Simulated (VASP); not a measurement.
Calculation: optB88-vdW, VASP's PBE PAW potentials (set 64) (plane waves; VASP).

VASP ran on this input.

**INCAR**
```
! general
SYSTEM   = PbTe
PREC     = Accurate
ENCUT    = 520
LREAL    = F   ! projection in real space or not
LASPH    = T   ! aspherical one-centre terms

! electronic loop
EDIFF    = 1E-7   ! SCF stop (eV)
NELM     = 100
ALGO     = Normal   ! blocked Davidson
LMAXMIX  = 4

! smearing
ISMEAR   = 0   ! Gaussian
SIGMA    = 0.05   ! width (eV)

! functional
GGA      = BO
LUSE_VDW = T
AGGAC    = 0.0
PARAM1   = 0.1833333333
PARAM2   = 0.22

! ions
ISIF     = 2

! output
LWAVE    = F
LCHARG   = F
```

POSCAR:
```
PbTe
1
    0.0000000000     3.3403459505     3.3403459505
    3.3403459505     0.0000000000     3.3403459505
    3.3403459505     3.3403459505     0.0000000000
Te Pb
1 1
Direct
  0.5000000000   0.5000000000   0.5000000000
  0.0000000000   0.0000000000   0.0000000000
```

KPOINTS:
```
Automatic mesh
0
Gamma
7 7 7
0 0 0
```

POTCAR, in this order: Te Pb_d (PBE.64 set). Program: vasp_std.

Output

**OSZICAR**
```
       N       E                     dE             d eps       ncg     rms          rms(c)
DAV:   1     0.157222291455E+03    0.15722E+03   -0.90832E+03   560   0.135E+03
DAV:   2     0.862575141668E+01   -0.14860E+03   -0.14575E+03   584   0.332E+02
DAV:   3    -0.228811621988E+01   -0.10914E+02   -0.10826E+02   758   0.980E+01
DAV:   4    -0.256745217736E+01   -0.27934E+00   -0.27924E+00   688   0.196E+01
DAV:   5    -0.257484464046E+01   -0.73925E-02   -0.73924E-02   748   0.263E+00    0.268E+00
DAV:   6    -0.237617873500E+01    0.19867E+00   -0.53223E-01   690   0.483E+00    0.156E+00
DAV:   7    -0.237411773763E+01    0.20610E-02   -0.10660E-01   656   0.159E+00    0.841E-01
DAV:   8    -0.237718706230E+01   -0.30693E-02   -0.11293E-02   590   0.123E+00    0.124E-01
DAV:   9    -0.237699626717E+01    0.19080E-03   -0.22224E-03   742   0.450E-01    0.453E-02
DAV:  10    -0.237705176094E+01   -0.55494E-04   -0.23653E-04   572   0.115E-01    0.264E-02
DAV:  11    -0.237706322313E+01   -0.11462E-04   -0.28920E-05   638   0.376E-02    0.670E-03
DAV:  12    -0.237706381098E+01   -0.58785E-06   -0.24322E-06   700   0.204E-02    0.551E-03
DAV:  13    -0.237706367787E+01    0.13311E-06   -0.72740E-08   504   0.239E-03    0.217E-03
DAV:  14    -0.237706363081E+01    0.47066E-07   -0.18541E-07   376   0.378E-03
   1 F= -.23770636E+01 E0= -.23770636E+01  d E =-.282210E-11
```

**OUTCAR**
```
------------------------ aborting loop because EDIFF is reached ----------------------------------------
  FORCE on cell =-STRESS in cart. coord.  units (eV):
  Direction    XX          YY          ZZ          XY          YZ          ZX
  --------------------------------------------------------------------------------------
  Total       -0.9727147     -0.9727147     -0.9727147      0.0000000      0.0000000      0.0000000
  in kB      -20.9070001    -20.9070001    -20.9070001      0.0000000      0.0000000      0.0000000
  external PRESSURE =     -20.9070001 kB  Pullay stress =       0.0000000 kB
  volume of cell :       74.54
      direct lattice vectors                 reciprocal lattice vectors
     0.000000000  3.340345951  3.340345951    -0.149685095  0.149685095  0.149685095
     3.340345951  0.000000000  3.340345951     0.149685095 -0.149685095  0.149685095
     3.340345951  3.340345951  0.000000000     0.149685095  0.149685095 -0.149685095
  FREE ENERGIE OF THE ION-ELECTRON SYSTEM (eV)
  ---------------------------------------------------
  free  energy   TOTEN  =        -2.3770636308 eV

  energy  without entropy=       -2.3770636308  energy(sigma->0) =       -2.37706363
```
(Selected blocks of OUTCAR.)

**OUTCAR**
```
 val. band max:        4.1719542962   @ k =   0.4286   0.0000   0.0000

 cond. band min:       5.3122855712   @ k =   0.4286   0.0000   0.0000


 Fermi energy:         4.3914317484

 k-point     1 :       0.0000    0.0000    0.0000
  band No.  band energies     occupation
      1     -12.3228      2.00000
      2     -12.3228      2.00000
      3     -12.3171      2.00000
      4     -12.3171      2.00000
      5     -12.3171      2.00000
      6      -7.0035      2.00000
      7      -1.6924      2.00000
      8       3.2888      2.00000
      9       3.2888      2.00000
     10       3.2888      2.00000
     11       8.1367      0.00000
     12       8.1367      0.00000
     13       8.1367      0.00000
     14      10.3765      0.00000

 k-point     2 :       0.1429    0.0000    0.0000
  band No.  band energies     occupation
      1     -12.3242      2.00000
      2     -12.3242      2.00000
      3     -12.3167      2.00000
      4     -12.3153      2.00000
      5     -12.3153      2.00000
      6      -6.8540      2.00000
      7      -2.0779      2.00000
      8       3.3370      2.00000
      9       3.3370      2.00000
     10       3.4721      2.00000
     11       7.3227      0.00000
     12       7.5357      0.00000
     13       7.5357      0.00000
     14      10.2374      0.00000

 k-point     3 :       0.2857    0.0000    0.0000
  band No.  band energies     occupation
      1     -12.3279      2.00000
      2     -12.3279      2.00000
      3     -12.3158      2.00000
      4     -12.3104      2.00000
      5     -12.3104      2.00000
      6      -6.4366      2.00000
      7      -2.9527      2.00000
      8       3.4827      2.00000
      9       3.4827      2.00000
     10       3.8309      2.00000
     11       6.1377      0.00000
     12       6.5332      0.00000
     13       6.5332      0.00000
     14      10.7013      0.00000

 k-point     4 :       0.4286    0.0000    0.0000
  band No.  band energies     occupation
...
```

Unless said otherwise, spin-orbit coupling is left out, though it shifts the bands of the heavy elements here.

The compound is PbTe in the rock salt structure. This cell is one point of a volume scan, at 1.06 of the reference volume. The 7 × 7 × 7 mesh misses the L point (0.5, 0, 0), where PbTe has its band edges, so the band edges printed are those of the nearest mesh point and the gap between them is too wide.
